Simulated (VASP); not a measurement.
# Janus MoSSe monolayer and its bilayer, part 4 of 5

Aim: relax Janus MoSSe monolayer, place its levels against the vacuum, then find how two sheets stack and bind.

VASP 6.6.1, plane waves and PAW; the level of theory is named at each step.

So far. Step 10 (A rigid stacking): Energy at zero smearing: -43.99213 eV.

## (11) A rigid stacking

Level of this step: PBE with D3(BJ), no spin polarisation; plane waves and PAW (Mo, S, Se) (VASP).

INCAR reads:

```
SYSTEM = MoSeS
PREC = Normal
ENCUT = 350
EDIFF = 1E-05
NELM = 120
ISMEAR = 0
SIGMA = 0.03
LREAL = .FALSE.
ALGO = Fast
GGA = PE
IVDW = 12
NBANDS = 24
LASPH = .TRUE.
LORBIT = 11
LWAVE = .FALSE.
LCHARG = .FALSE.
KPAR = 4
IDIPOL = 3
LDIPOL = .TRUE.
DIPOL = 0.5 0.5 0.499
```

POSCAR reads:

```
MoSeS
1.0
    3.2137633505      0.0000000000      0.0000000000
   -1.6068816753      2.7832007033      0.0000000000
    0.0000000000      0.0000000000     26.5920181392
Mo S Se
2 2 2
Direct
    0.3333333300      0.6666666700      0.3773833700
    0.6666666700      0.3333333300      0.6160267500
    0.6666666700      0.3333333300      0.3196447900
    0.3333333300      0.6666666700      0.5582881700
    0.6666666700      0.3333333300      0.4417118300
    0.3333333300      0.6666666700      0.6803552100
```

KPOINTS reads:

```
Automatic mesh
0
Gamma
12 12 1
0 0 0
```

Potentials, in the order of the species: Mo, S and Se (PBE family, release 64).

Launch:

```
$ mpirun -np 4 vasp_std
```

What it wrote:

```text
[... set-up lines as in an earlier step ...]
 entering main loop
       N       E                     dE             d eps       ncg     rms          rms(c)
DAV:   1     0.214523100498E+03    0.21452E+03   -0.11336E+04   912   0.872E+02
DAV:   2    -0.226161235619E+02   -0.23714E+03   -0.23078E+03  1360   0.210E+02
DAV:   3    -0.436875843391E+02   -0.21071E+02   -0.20879E+02  1208   0.717E+01
DAV:   4    -0.442458733437E+02   -0.55829E+00   -0.55595E+00  1264   0.130E+01
[...]
RMM:  19    -0.416546531421E+02   -0.31817E-04   -0.86466E-06   749   0.121E-02    0.136E-02
RMM:  20    -0.416546646363E+02   -0.11494E-04   -0.56333E-06   689   0.104E-02    0.501E-03
RMM:  21    -0.416546706388E+02   -0.60025E-05   -0.36254E-06   576   0.796E-03
   1 F= -.43991142E+02 E0= -.43991142E+02  d E =-.257158E-16
```

It took 9.6 s on 4 MPI ranks of AMD EPYC 9R45, shared host; peak memory 0.79 GiB.

Parts of OUTCAR (step 11):

```text
 Edisp (eV)   -2.33647

  Total      -0.21948    -0.21948    -0.49492     0.00000     0.00000     0.00000
  in kB      -1.47844    -1.47844    -3.33377     0.00000     0.00000     0.00000
  external pressure =       -2.10 kB  Pullay stress =        0.00 kB

 POSITION                                       TOTAL-FORCE (eV/Angst)
 -----------------------------------------------------------------------------------
     -0.00000      1.85547     10.03539         0.000000     -0.000000      0.020822
      1.60688      0.92773     16.38139         0.000000     -0.000000     -0.025942
      1.60688      0.92773      8.50000        -0.000000      0.000000      0.011499
     -0.00000      1.85547     14.84601         0.000000     -0.000000     -0.019703
      1.60688      0.92773     11.74601        -0.000000      0.000000      0.028688
     -0.00000      1.85547     18.09202        -0.000000     -0.000000     -0.015365
 -----------------------------------------------------------------------------------
    total drift:                                0.000004      0.000006      0.002918

  FREE ENERGIE OF THE ION-ELECTRON SYSTEM (eV)
  ---------------------------------------------------
  free  energy   TOTEN  =       -43.9911422791 eV

  energy  without entropy=      -43.9911422791  energy(sigma->0) =      -43.99114228

[... 2 parts as in an earlier step ...]

[... 1 further part left out ...]
[key lines of the parts left out:]
E-fermi :  -0.0633
```

Energy at zero smearing: -43.99114 eV.

## (12) A rigid stacking

INCAR is that of step 11.

POSCAR reads:

```
MoSeS
1.0
    3.2137633505      0.0000000000      0.0000000000
   -1.6068816753      2.7832007033      0.0000000000
    0.0000000000      0.0000000000     26.5920181392
Mo S Se
2 2 2
Direct
    0.3333333300      0.6666666700      0.3773833700
    0.0000000000      1.0000000000      0.6160267500
    0.6666666700      0.3333333300      0.3196447900
    0.6666666700      0.3333333300      0.5582881700
    0.6666666700      0.3333333300      0.4417118300
    0.6666666700      0.3333333300      0.6803552100
```

KPOINTS is that of step 11.

Launch:

```
$ mpirun -np 4 vasp_std
```

What it wrote:

```text
[... set-up lines as in an earlier step ...]
 entering main loop
       N       E                     dE             d eps       ncg     rms          rms(c)
DAV:   1     0.214506374080E+03    0.21451E+03   -0.11329E+04   912   0.872E+02
DAV:   2    -0.221542748478E+02   -0.23666E+03   -0.23058E+03  1376   0.210E+02
DAV:   3    -0.435310660705E+02   -0.21377E+02   -0.21194E+02  1208   0.724E+01
DAV:   4    -0.440882680866E+02   -0.55720E+00   -0.55505E+00  1272   0.129E+01
[...]
RMM:  19    -0.414905954757E+02   -0.20866E-04   -0.53265E-06   705   0.898E-03    0.436E-03
RMM:  20    -0.414906105944E+02   -0.15119E-04   -0.26659E-06   578   0.643E-03    0.423E-03
RMM:  21    -0.414906184346E+02   -0.78402E-05   -0.16804E-06   546   0.575E-03
   1 F= -.43825375E+02 E0= -.43825375E+02  d E =-.167717E-17
```

It took 9.6 s on 4 MPI ranks; peak memory 0.79 GiB.

From OUTCAR (step 12):

```text
 Edisp (eV)   -2.33476

  Total      -0.14310    -0.14310     1.24563     0.00000     0.00000    -0.00000
  in kB      -0.96393    -0.96393     8.39054     0.00000     0.00000    -0.00000
  external pressure =        2.15 kB  Pullay stress =        0.00 kB

 POSITION                                       TOTAL-FORCE (eV/Angst)
 -----------------------------------------------------------------------------------
     -0.00000      1.85547     10.03539        -0.000000     -0.000000     -0.064588
      0.00000      0.00000     16.38139         0.000000      0.000000      0.004873
      1.60688      0.92773      8.50000        -0.000000      0.000000      0.012005
      1.60688      0.92773     14.84601         0.000000     -0.000000      0.424561
      1.60688      0.92773     11.74601         0.000000      0.000000     -0.372561
      1.60688      0.92773     18.09202         0.000000      0.000000     -0.004291
 -----------------------------------------------------------------------------------
    total drift:                               -0.000026      0.000023      0.001896

  FREE ENERGIE OF THE ION-ELECTRON SYSTEM (eV)
  ---------------------------------------------------
  free  energy   TOTEN  =       -43.8253751704 eV

  energy  without entropy=      -43.8253751704  energy(sigma->0) =      -43.82537517

[... 2 parts as in an earlier step ...]

[... 1 further part left out ...]
[key lines of the parts left out:]
E-fermi :   0.0462
```

Energy at zero smearing: -43.82538 eV.

## (13) A rigid stacking

INCAR is that of step 12.

POSCAR reads:

```
MoSeS
1.0
    3.2137633505      0.0000000000      0.0000000000
   -1.6068816753      2.7832007033      0.0000000000
    0.0000000000      0.0000000000     26.5920181392
Mo S Se
2 2 2
Direct
    0.3333333300      0.6666666700      0.3773833700
    0.3333333300      0.6666666700      0.6160267500
    0.6666666700      0.3333333300      0.3196447900
    1.0000000000      0.0000000000      0.5582881700
    0.6666666700      0.3333333300      0.4417118300
    1.0000000000      0.0000000000      0.6803552100
```

KPOINTS is that of step 12.

Launch:

```
$ mpirun -np 4 vasp_std
```

What it wrote:

```text
[... set-up lines as in an earlier step ...]
 entering main loop
       N       E                     dE             d eps       ncg     rms          rms(c)
DAV:   1     0.212009498706E+03    0.21201E+03   -0.11355E+04   920   0.872E+02
DAV:   2    -0.233533476508E+02   -0.23536E+03   -0.22948E+03  1408   0.210E+02
DAV:   3    -0.436999746106E+02   -0.20347E+02   -0.20143E+02  1184   0.713E+01
DAV:   4    -0.442247075450E+02   -0.52473E+00   -0.52298E+00  1312   0.126E+01
[...]
RMM:  14    -0.416338005474E+02   -0.24291E-04   -0.47360E-05   946   0.286E-02    0.596E-02
RMM:  15    -0.416339668635E+02   -0.16632E-03   -0.19392E-04  1175   0.528E-02    0.477E-02
RMM:  16    -0.416339734046E+02   -0.65411E-05   -0.27137E-05   834   0.214E-02
   1 F= -.43970798E+02 E0= -.43970798E+02  d E =-.183593E-12
```

Wall time 7.6 s (4 MPI ranks); peak memory 0.8 GiB; 28 s of CPU time.

OUTCAR, selected parts (step 13):

```text
 Edisp (eV)   -2.33682

  Total      -0.07677    -0.07677    -0.40820     0.00000     0.00000     0.00000
  in kB      -0.51709    -0.51709    -2.74960     0.00000     0.00000     0.00000
  external pressure =       -1.26 kB  Pullay stress =        0.00 kB

 POSITION                                       TOTAL-FORCE (eV/Angst)
 -----------------------------------------------------------------------------------
     -0.00000      1.85547     10.03539        -0.000000     -0.000000      0.052769
     -0.00000      1.85547     16.38139        -0.000000      0.000000     -0.062522
      1.60688      0.92773      8.50000         0.000000     -0.000000      0.003298
      0.00000      0.00000     14.84601        -0.000000      0.000000      0.034255
      1.60688      0.92773     11.74601         0.000000      0.000000     -0.023450
      0.00000      0.00000     18.09202        -0.000000     -0.000000     -0.004349
 -----------------------------------------------------------------------------------
    total drift:                               -0.000012      0.000014      0.004420

  FREE ENERGIE OF THE ION-ELECTRON SYSTEM (eV)
  ---------------------------------------------------
  free  energy   TOTEN  =       -43.9707981132 eV

  energy  without entropy=      -43.9707981132  energy(sigma->0) =      -43.97079811

[... 2 parts as in an earlier step ...]

[... 1 further part left out ...]
[key lines of the parts left out:]
E-fermi :  -0.1113
```

Energy at zero smearing: -43.97080 eV.

## (14) Relaxing the bilayer

The lowest stacking relaxes at the monolayer's lattice.

INCAR, as its differences from that of step 13:

```diff
@@ -3,3 +3,3 @@
 ENCUT = 350
-EDIFF = 1E-05
+EDIFF = 1E-06
 NELM = 120
@@ -17,2 +17,8 @@
 KPAR = 4
+IBRION = 2
+NSW = 50
+ISIF = 2
+EDIFFG = -0.015
+POTIM = 0.4
+MAXMIX = 40
 IDIPOL = 3
```

POSCAR reads:

```
MoSeS
1.0
    3.2137633505      0.0000000000      0.0000000000
   -1.6068816753      2.7832007033      0.0000000000
    0.0000000000      0.0000000000     26.5920181392
Mo S Se
2 2 2
Direct
    0.3333333300      0.6666666700      0.3773833700
    1.0000000000      0.0000000000      0.6160267500
    0.6666666700      0.3333333300      0.3196447900
    0.3333333300      0.6666666700      0.5582881700
    0.6666666700      0.3333333300      0.4417118300
    0.3333333300      0.6666666700      0.6803552100
```

KPOINTS is that of step 13.

Launch:

```
$ mpirun -np 4 vasp_std
```

What it wrote:

```text
[... set-up lines as in an earlier step ...]
 entering main loop
       N       E                     dE             d eps       ncg     rms          rms(c)
[... 5 cycles as in an earlier step ...]
RMM:   6    -0.422186633405E+02    0.20399E+01   -0.11853E+01   947   0.143E+01    0.101E+01
RMM:   7    -0.417726854228E+02    0.44598E+00   -0.28048E+00   918   0.829E+00    0.797E+00
RMM:   8    -0.416498635030E+02    0.12282E+00   -0.11729E+00   916   0.559E+00    0.154E+00
RMM:   9    -0.416584487846E+02   -0.85853E-02   -0.25215E-01   989   0.256E+00    0.665E-01
RMM:  10    -0.416558782070E+02    0.25706E-02   -0.40467E-02  1023   0.890E-01    0.296E-01
RMM:  11    -0.416547531704E+02    0.11250E-02   -0.93419E-03   947   0.471E-01    0.147E-01
RMM:  12    -0.416549308728E+02   -0.17770E-03   -0.25110E-03  1082   0.230E-01    0.803E-02
RMM:  13    -0.416549915878E+02   -0.60715E-04   -0.41297E-04  1165   0.874E-02    0.702E-02
RMM:  14    -0.416550490930E+02   -0.57505E-04   -0.73288E-05  1025   0.338E-02    0.419E-02
RMM:  15    -0.416551619918E+02   -0.11290E-03   -0.10441E-04   939   0.413E-02    0.272E-02
RMM:  16    -0.416551888494E+02   -0.26858E-04   -0.34024E-05   924   0.226E-02    0.174E-02
RMM:  17    -0.416552911989E+02   -0.10235E-03   -0.68224E-05   937   0.326E-02    0.131E-02
RMM:  18    -0.416553285543E+02   -0.37355E-04   -0.14060E-05   857   0.169E-02    0.735E-03
RMM:  19    -0.416553477286E+02   -0.19174E-04   -0.55135E-06   724   0.867E-03    0.740E-03
RMM:  20    -0.416553642243E+02   -0.16496E-04   -0.29304E-06   637   0.655E-03    0.605E-03
RMM:  21    -0.416553720228E+02   -0.77985E-05   -0.12192E-06   575   0.469E-03    0.303E-03
RMM:  22    -0.416553797718E+02   -0.77490E-05   -0.81168E-07   565   0.350E-03    0.172E-03
RMM:  23    -0.416553835893E+02   -0.38176E-05   -0.48761E-07   563   0.337E-03    0.515E-04
RMM:  24    -0.416553869757E+02   -0.33864E-05   -0.11746E-07   398   0.168E-03    0.103E-03
RMM:  25    -0.416553896793E+02   -0.27036E-05   -0.10071E-07   339   0.139E-03    0.311E-04
RMM:  26    -0.416553909227E+02   -0.12434E-05   -0.87566E-08   327   0.135E-03    0.415E-04
RMM:  27    -0.416553914451E+02   -0.52233E-06   -0.50989E-08   273   0.116E-03
   1 F= -.43992139E+02 E0= -.43992139E+02  d E =-.439921E+02
 curvature:   0.00 expect dE= 0.000E+00 dE for cont linesearch  0.000E+00
 trial: gam= 0.00000 g(F)=  0.199E-03 g(S)=  0.000E+00 ort = 0.000E+00 (trialstep = 0.100E+01)
 search vector abs. value=  0.199E-03
 bond charge predicted
       N       E                     dE             d eps       ncg     rms          rms(c)
DAV:   1    -0.416551772974E+02    0.21363E-03   -0.17348E-02  1200   0.644E-01    0.303E-02
RMM:   2    -0.416552282364E+02   -0.50939E-04   -0.38785E-04   915   0.103E-01    0.373E-02
RMM:   3    -0.416551641965E+02    0.64040E-04   -0.24714E-04   912   0.843E-02    0.139E-02
RMM:   4    -0.416551807865E+02   -0.16590E-04   -0.30138E-05   913   0.378E-02    0.196E-02
RMM:   5    -0.416551846219E+02   -0.38354E-05   -0.12664E-05   914   0.175E-02    0.491E-03
RMM:   6    -0.416551849930E+02   -0.37107E-06   -0.20196E-06   604   0.773E-03
   2 F= -.43992294E+02 E0= -.43992294E+02  d E =-.155091E-03
[... from here on, the cycles between the ionic steps are left out ...]
   3 F= -.43992369E+02 E0= -.43992369E+02  d E =-.230261E-03
   4 F= -.43992443E+02 E0= -.43992443E+02  d E =-.732743E-04
   5 F= -.43992660E+02 E0= -.43992660E+02  d E =-.290468E-03
   6 F= -.43993070E+02 E0= -.43993070E+02  d E =-.700012E-03
   7 F= -.43993796E+02 E0= -.43993796E+02  d E =-.142612E-02
   8 F= -.43994875E+02 E0= -.43994875E+02  d E =-.250543E-02
   9 F= -.43995483E+02 E0= -.43995483E+02  d E =-.311370E-02
  10 F= -.43995629E+02 E0= -.43995629E+02  d E =-.146196E-03
  11 F= -.43996049E+02 E0= -.43996049E+02  d E =-.565479E-03
  12 F= -.43996808E+02 E0= -.43996808E+02  d E =-.132488E-02
  13 F= -.43998001E+02 E0= -.43998001E+02  d E =-.251814E-02
  14 F= -.43998706E+02 E0= -.43998706E+02  d E =-.322261E-02
  15 F= -.43998743E+02 E0= -.43998743E+02  d E =-.326028E-02
  16 F= -.43999276E+02 E0= -.43999276E+02  d E =-.532914E-03
  17 F= -.43999689E+02 E0= -.43999689E+02  d E =-.945745E-03
 curvature:  -0.90 expect dE=-0.163E-03 dE for cont linesearch -0.226E-07
 trial: gam= 0.11995 g(F)=  0.181E-03 g(S)=  0.000E+00 ort = 0.694E-05 (trialstep = 0.628E+00)
 search vector abs. value=  0.210E-03
 bond charge predicted
       N       E                     dE             d eps       ncg     rms          rms(c)
DAV:   1    -0.416210253060E+02   -0.25349E-04   -0.54761E-03   912   0.360E-01    0.425E-02
RMM:   2    -0.416210685124E+02   -0.43206E-04   -0.39617E-04   926   0.943E-02    0.529E-02
RMM:   3    -0.416210398025E+02    0.28710E-04   -0.48583E-05   913   0.411E-02    0.293E-02
RMM:   4    -0.416210349388E+02    0.48637E-05   -0.38649E-05   921   0.241E-02    0.192E-02
RMM:   5    -0.416210355124E+02   -0.57361E-06   -0.84099E-06   864   0.143E-02
  18 F= -.43999747E+02 E0= -.43999747E+02  d E =-.578387E-04
 trial-energy change:   -0.000058  1 .order   -0.000060   -0.000114   -0.000006
 step:   0.6637(harm=  0.6637)  dis= 0.00101  next Energy=   -43.999749 (dE=-0.602E-04)
 reached required accuracy - stopping structural energy minimisation
```

It took 79 s on 4 MPI ranks; peak memory 0.86 GiB.

From OUTCAR (step 14):

```text
   NELECT =      36.0000    total number of electrons

 Edisp (eV)   -2.37869

 dipolmoment           0.000000      0.000000     -0.063428 electrons x Angstroem

 E-fermi :  -0.0009

 k-point     1 :       0.0000    0.0000    0.0000
  band No.  band energies     occupation
    ...
     14      -2.0315      2.00000
     15      -1.4929      2.00000
     16      -1.4929      2.00000
     17      -0.7509      2.00000
     18      -0.1282      2.00000
     19       1.9771      0.00000
     20       1.9771      0.00000
     21       2.3487      0.00000
     22       2.3487      0.00000
     23       2.5626      0.00000
    ...

 Edisp (eV)   -2.37871

  Total      -0.03013    -0.03013    -0.12224     0.00000     0.00000    -0.00000
  in kB      -0.20294    -0.20294    -0.82338     0.00000     0.00000    -0.00000
  external pressure =       -0.41 kB  Pullay stress =        0.00 kB

 POSITION                                       TOTAL-FORCE (eV/Angst)
 -----------------------------------------------------------------------------------
     -0.00000      1.85547     10.13196        -0.000000      0.000000     -0.002148
      0.00000      0.00000     16.28424        -0.000000      0.000000     -0.001259
      1.60688      0.92773      8.59747        -0.000000     -0.000000     -0.004036
     -0.00000      1.85547     14.75233         0.000000      0.000000      0.004484
      1.60688      0.92773     11.84026        -0.000000      0.000000     -0.000507
     -0.00000      1.85547     17.99456         0.000000     -0.000000      0.003466
 -----------------------------------------------------------------------------------
    total drift:                                0.000005      0.000003     -0.000441

  FREE ENERGIE OF THE ION-ELECTRON SYSTEM (eV)
  ---------------------------------------------------
  free  energy   TOTEN  =       -43.9997470660 eV

  energy  without entropy=      -43.9997470660  energy(sigma->0) =      -43.99974707

 vacuum level on the upper side and lower side of the slab         4.109         5.402

[... 8 parts as in an earlier step ...]

[... 10 further parts left out ...]
```

The steps of the relaxation:

| step | energy less that of the first step (eV) | largest force (eV/Å) |
| --- | --- | --- |
| 1 | 0.0000 | 0.0536 |
| 2 | -0.0002 | 0.0359 |
| 3 | -0.0002 | 0.0631 |
| 4 | -0.0003 | 0.0632 |
| 5 | -0.0005 | 0.0611 |
| 6 | -0.0009 | 0.0581 |
| 7 | -0.0017 | 0.0689 |
| 8 | -0.0027 | 0.1083 |
| 9 | -0.0033 | 0.1879 |
| 10 | -0.0035 | 0.1838 |
| 11 | -0.0039 | 0.1800 |
| 12 | -0.0047 | 0.1695 |
| 13 | -0.0059 | 0.1531 |
| 14 | -0.0066 | 0.1324 |
| 15 | -0.0066 | 0.1362 |
| 16 | -0.0071 | 0.0927 |
| 17 | -0.0075 | 0.0514 |
| 18 | -0.0076 | 0.0045 |

The atoms that moved most (Å):

| atom | dx | dy | dz | length |
| --- | --- | --- | --- | --- |
| S3 | 0.000 | 0.000 | 0.097 | 0.097 |
| Se6 | 0.000 | 0.000 | -0.097 | 0.097 |
| Mo2 | 0.000 | 0.000 | -0.097 | 0.097 |
| Mo1 | 0.000 | 0.000 | 0.097 | 0.097 |
| Se5 | 0.000 | 0.000 | 0.094 | 0.094 |
| S4 | 0.000 | 0.000 | -0.094 | 0.094 |

The relaxed structure:

```xyz
6
Lattice="3.2138 0.0000 0.0000 -1.6069 2.7832 0.0000 0.0000 0.0000 26.5920" Properties=species:S:1:pos:R:3
Mo    0.0000    1.8555   10.1320
Mo    3.2138    0.0000   16.2842
S     1.6069    0.9277    8.5975
S     0.0000    1.8555   14.7523
Se    1.6069    0.9277   11.8403
Se    0.0000    1.8555   17.9946
```

Numbers from this step:

```
electronic cycles              : 175
free energy (TOTEN)            : -44.00 eV
Fermi energy                   : -9.00e-4 eV
dipole moment                  : 0, 0, -0.06343 e·Å
gap on the k-mesh              : 0.9097 eV
least direct gap on the k-mesh : 1.131 eV
```

The run ended after 18 ionic steps, 0.008 eV below its first step, once the forces on the free atoms met EDIFFG = -0.015.

(Continued in part 5 of 5.)

[Lines on the potential files, build, host, timing and source positions are cut from VASP's logs without a mark.]

[Logs are printed without paths, hosts, clocks, repeated set-up lines and the standing remarks that a program may print on its own settings, such as how far it seeks lower states.]

[Hosts, paths, dates, database ids (printed as entryN), source tags and the programs' standing remarks are cut or masked in the printed files.]

[Runs that stopped without an error message from VASP are left out.]

[In band tables of VASP the shares of atoms and orbitals are scaled to a sum of 1 inside the atoms' spheres.]

[VASP counts the dipole in electrons times Å, so a positive number points the physical dipole along −c.]
